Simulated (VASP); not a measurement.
RbAu (space group Pm-3m): the band gap from VASP (plane waves, PAW) at several levels of theory. Gaps are without spin-orbit coupling. Each level names its cell: its own relaxed one, PBE's, or the starting one. A gap is the smallest over the k-mesh and a band path; hybrids may have named points in place of the path, and GW has the mesh alone.

```
level              band gap (eV)
-----------------  -------------
r2SCAN (own cell)           0.56
HSE06 (PBE cell)            0.52
```

The PBE cell is larger (a = 4.195 Å) than r2SCAN's own (4.103 Å), so the small difference between the two gaps mixes the change of cell with that of functional and doesn't rank the functionals.

The cell of the r2SCAN (own cell) run:

Space group Pm-3m (No. 221); a = 4.103 Å, b = 4.103 Å, c = 4.103 Å, α = 90.00°, β = 90.00°, γ = 90.00°

```tsv
atom	site	symmetry	x	y	z
Rb	1b	m-3m	0.5000	0.5000	0.5000
Au	1a	m-3m	0.0000	0.0000	0.0000
```

Only levels that ran to the end are used. Left out are those held back, those with too coarse a band path, GW runs whose mesh misses a band edge, hybrids' fits of cells that aren't cubic and levels without matching references; a question may draw on a part of the rest.

The structure comes from a computed database's RbAu entry (Pm-3m); how it stands against other phases isn't given here.
